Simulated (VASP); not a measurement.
All values below come from LDA (Ceperley-Alder, Perdew-Zunger), VASP's LDA PAW potentials (set 64) (plane waves; VASP).

Input for VASP

**INCAR**
```
ALGO = Normal
EDIFF = 1E-6
EDIFFG = -0.02
ENCUT = 520
IBRION = 2
ISIF = 3
ISMEAR = 0
LASPH = .True.
LCHARG = .False.
LMAXMIX = 4
LREAL = .False.
LWAVE = .False.
NELM = 100
NSW = 60
PREC = Accurate
SIGMA = 0.05
SYSTEM = SnO2
```

File POSCAR:
```
SnO2
1
    4.7307764889     0.0000000000     0.0000000000
    0.0000000000     4.7307764889     0.0000000000
    0.0000000000     0.0000000000     3.1980471086
Sn O
2 4
Direct
  1.0000000000   0.0000000000   0.0000000000
  0.5000000000   0.5000000000   0.5000000000
  0.3058902311   0.3058902311   1.0000000000
  0.8058902311   0.1941097689   0.5000000000
  0.1941097689   0.8058902311   0.5000000000
  0.6941097689   0.6941097689   0.0000000000
```

**KPOINTS**
```
K-points
0
gamma
  4 4 6
0 0 0
```

POTCAR, in this order: Sn_d O (LDA.64 set). Program: vasp_std.

The resulting files:

OUTCAR:
```
 ion  position               nearest neighbor table
   1  0.000  0.000  0.000-   3 2.05   6 2.05   5 2.06   4 2.06   4 2.06   5 2.06   2 3.71   2 3.71
                             2 3.71   2 3.71   2 3.71   2 3.71   2 3.71   2 3.71
   2  0.500  0.500  0.500-   4 2.05   5 2.05   3 2.06   6 2.06   3 2.06   6 2.06   1 3.71   1 3.71
                             1 3.71   1 3.71   1 3.71   1 3.71   1 3.71   1 3.71
   3  0.306  0.306  0.000-   1 2.05   2 2.06   2 2.06
   4  0.806  0.194  0.500-   2 2.05   1 2.06   1 2.06
   5  0.194  0.806  0.500-   2 2.05   1 2.06   1 2.06
   6  0.694  0.694  0.000-   1 2.05   2 2.06   2 2.06
  LATTYP: Found a simple tetragonal cell.
 ALAT       =     4.7307764889
 C/A-ratio  =     0.6760089208
 Subroutine PRICEL returns:
 Original cell was already a primitive cell.
 Subroutine GETGRP returns: Found 16 space group operations
The static configuration has the point symmetry D_2h.
 The point group associated with its full space group is D_4h.
The dynamic configuration has the point symmetry D_2h.
 Subroutine INISYM returns: Found 16 space group operations
 Subroutine IBZKPT returns following result:
 Found     24 irreducible k-points:

 Following reciprocal coordinates:
            Coordinates               Weight
  0.000000  0.000000  0.000000      1.000000
  0.250000  0.000000  0.000000      4.000000
  0.500000  0.000000  0.000000      2.000000
  0.250000  0.250000  0.000000      4.000000
  0.500000  0.250000  0.000000      4.000000
  0.500000  0.500000  0.000000      1.000000
  0.000000  0.000000  0.166667      2.000000
  0.250000  0.000000  0.166667      8.000000
  0.500000  0.000000  0.166667      4.000000
  0.250000  0.250000  0.166667      8.000000
  0.500000  0.250000  0.166667      8.000000
  0.500000  0.500000  0.166667      2.000000
  0.000000  0.000000  0.333333      2.000000
  0.250000  0.000000  0.333333      8.000000
  0.500000  0.000000  0.333333      4.000000
  0.250000  0.250000  0.333333      8.000000
  0.500000  0.250000  0.333333      8.000000
  0.500000  0.500000  0.333333      2.000000
  0.000000  0.000000  0.500000      1.000000
  0.250000  0.000000  0.500000      4.000000
  0.500000  0.000000  0.500000      2.000000
  0.250000  0.250000  0.500000      4.000000
  0.500000  0.250000  0.500000      4.000000
  0.500000  0.500000  0.500000      1.000000
   k-points           NKPTS =     24   k-points in BZ     NKDIM =     24   number of bands    NBANDS=     31
   number of dos      NEDOS =    301   number of ions     NIONS =      6
   total plane-waves  NPLWV =  31104
   dimension x,y,z NGX =    36 NGY =   36 NGZ =   24
   dimension x,y,z NGXF=    72 NGYF=   72 NGZF=   48
   ions per type =               2   4
   PREC   = accura    normal or accurate (medium, high low for compatibility)
   ISTART =      0    job   : 0-new  1-cont  2-samecut
   ICHARG =      2    charge: 1-file 2-atom 10-const
   ISPIN  =      1    spin polarized calculation?
   LNONCOLLINEAR =      F non collinear calculations
   LSORBIT =      F    spin-orbit coupling
   INIWAV =      1    electr: 0-lowe 1-rand  2-diag
   ENCUT  =  520.0 eV  38.22 Ry    6.18 a.u.   8.80  8.80  5.95*2*pi/ulx,y,z
   NELM   =    100;   NELMIN=  2; NELMDL= -5     # of ELM steps
   EDIFF  = 0.1E-05   stopping-criterion for ELM
   LREAL  =      F    real-space projection
   NLSPLINE    = F    spline interpolate recip. space projectors
   LMAXMIX     =    4 max onsite mixed and CHGCAR
   VOSKOWN=      0    Vosko Wilk Nusair interpolation
   EDIFFG = -.2E-01   stopping-criterion for IOM
   NSW    =     60    number of steps for IOM
   NBLOCK =      1;   KBLOCK =     60    inner block; outer block
   IBRION =      2    ionic relax: 0-MD 1-quasi-New 2-CG
   NFREE  =      1    steps in history (QN), initial steepest desc. (CG)
   ISIF   =      3    stress and relaxation
   ISYM   =      2    0-nonsym 1-usesym 2-fastsym
...
```

### OSZICAR
```
       N       E                     dE             d eps       ncg     rms          rms(c)
DAV:   1     0.655304338696E+03    0.65530E+03   -0.26576E+04  1566   0.266E+03
DAV:   2     0.516530503007E+02   -0.60365E+03   -0.58292E+03  1686   0.692E+02
DAV:   3    -0.433955480209E+02   -0.95049E+02   -0.93740E+02  1726   0.229E+02
DAV:   4    -0.482867903873E+02   -0.48912E+01   -0.48685E+01  1786   0.564E+01
DAV:   5    -0.484393083424E+02   -0.15252E+00   -0.15246E+00  1891   0.103E+01    0.158E+01
DAV:   6    -0.423481334228E+02    0.60912E+01   -0.24376E+01  2379   0.721E+01    0.601E+00
DAV:   7    -0.423726348356E+02   -0.24501E-01   -0.20042E+00  1649   0.857E+00    0.327E+00
DAV:   8    -0.422973061786E+02    0.75329E-01   -0.31877E-01  2327   0.544E+00    0.760E-01
DAV:   9    -0.422802414800E+02    0.17065E-01   -0.86344E-02  2327   0.407E+00    0.148E-01
DAV:  10    -0.422803493660E+02   -0.10789E-03   -0.54311E-03  2171   0.667E-01    0.444E-02
DAV:  11    -0.422803513645E+02   -0.19985E-05   -0.29686E-04  2357   0.233E-01    0.223E-02
DAV:  12    -0.422803522781E+02   -0.91355E-06   -0.23989E-05  2179   0.574E-02    0.144E-02
DAV:  13    -0.422803489861E+02    0.32919E-05   -0.15238E-05  1879   0.473E-02    0.941E-04
DAV:  14    -0.422803491402E+02   -0.15410E-06   -0.17426E-06  1257   0.124E-02
   1 F= -.42280349E+02 E0= -.42280349E+02  d E =-.422803E+02
       N       E                     dE             d eps       ncg     rms          rms(c)
DAV:   1    -0.422840922610E+02   -0.37433E-02   -0.14481E-01  1887   0.549E+00    0.421E-01
DAV:   2    -0.422809971540E+02    0.30951E-02   -0.95531E-03  2089   0.118E+00    0.155E-01
DAV:   3    -0.422803407256E+02    0.65643E-03   -0.14782E-03  2177   0.843E-01    0.415E-02
DAV:   4    -0.422802710630E+02    0.69663E-04   -0.25112E-04  2207   0.337E-01    0.132E-02
DAV:   5    -0.422802711992E+02   -0.13626E-06   -0.74847E-05  1775   0.723E-02    0.462E-03
DAV:   6    -0.422802689979E+02    0.22013E-05   -0.35941E-06  1501   0.175E-02    0.298E-03
DAV:   7    -0.422802689766E+02    0.21324E-07   -0.30008E-07   940   0.558E-03
   2 F= -.42280269E+02 E0= -.42280269E+02  d E =0.801636E-04
       N       E                     dE             d eps       ncg     rms          rms(c)
DAV:   1    -0.422816800101E+02   -0.14110E-02   -0.45484E-02  1880   0.310E+00    0.235E-01
DAV:   2    -0.422807123166E+02    0.96769E-03   -0.29945E-03  2082   0.660E-01    0.870E-02
DAV:   3    -0.422805057664E+02    0.20655E-03   -0.46550E-04  2155   0.469E-01    0.232E-02
DAV:   4    -0.422804840707E+02    0.21696E-04   -0.79982E-05  2232   0.188E-01    0.740E-03
DAV:   5    -0.422804840773E+02   -0.66157E-08   -0.23280E-05  1746   0.402E-02    0.258E-03
DAV:   6    -0.422804833659E+02    0.71132E-06   -0.99506E-07   933   0.981E-03
   3 F= -.42280483E+02 E0= -.42280483E+02  d E =-.134226E-03
```

**OUTCAR**
```
------------------------ aborting loop because EDIFF is reached ----------------------------------------
  FORCE on cell =-STRESS in cart. coord.  units (eV):
  Direction    XX          YY          ZZ          XY          YZ          ZX
  --------------------------------------------------------------------------------------
  Total        0.0077823      0.0077823      0.0272837      0.0000000      0.0000000      0.0000000
  in kB        0.1744538      0.1744538      0.6116119      0.0000000      0.0000000      0.0000000
  external PRESSURE =       0.3201732 kB  Pullay stress =       0.0000000 kB
  volume of cell :       71.47
      direct lattice vectors                 reciprocal lattice vectors
     4.728842972  0.000000000  0.000000000     0.211468219  0.000000000  0.000000000
     0.000000000  4.728842972  0.000000000     0.000000000  0.211468219  0.000000000
     0.000000000  0.000000000  3.196161522     0.000000000  0.000000000  0.312875302
 POSITION                                       TOTAL-FORCE (eV/Angst)
 -----------------------------------------------------------------------------------
      0.00000      0.00000      0.00000         0.000000      0.000000      0.000000
      2.36442      2.36442      1.59808         0.000000      0.000000      0.000000
      1.44695      1.44695      0.00000         0.006912      0.006912     -0.000000
      3.81137      0.91747      1.59808         0.006912     -0.006912      0.000000
      0.91747      3.81137      1.59808        -0.006912      0.006912      0.000000
      3.28189      3.28189      0.00000        -0.006912     -0.006912      0.000000
 -----------------------------------------------------------------------------------
    total drift:                                0.000000      0.000000     -0.000000
  FREE ENERGIE OF THE ION-ELECTRON SYSTEM (eV)
  ---------------------------------------------------
  free  energy   TOTEN  =       -42.2804833659 eV

  energy  without entropy=      -42.2804833659  energy(sigma->0) =      -42.28048337

 reached required accuracy - stopping structural energy minimisation
```
(Selected blocks of OUTCAR.)

### CONTCAR
```
SnO2
   1.00000000000000
     4.7288429717702209    0.0000000000000000    0.0000000000000000
     0.0000000000000000    4.7288429717702209    0.0000000000000000
     0.0000000000000000    0.0000000000000000    3.1961615216603110
  Sn              O
     2     4
Direct
     0.0000000000000000    0.0000000000000000    0.0000000000000000
     0.5000000000000000    0.5000000000000000    0.5000000000000000
     0.3059836946381172    0.3059836946381172    0.0000000000000000
     0.8059836946381173    0.1940163053618828    0.5000000000000000
     0.1940163053618828    0.8059836946381173    0.5000000000000000
     0.6940163053618827    0.6940163053618827    0.0000000000000000
```

The compound is SnO2 in the rutile structure. This run relaxes it. Symmetry was kept, so distortions that lower it aren't found. The start is the result of an earlier pass.
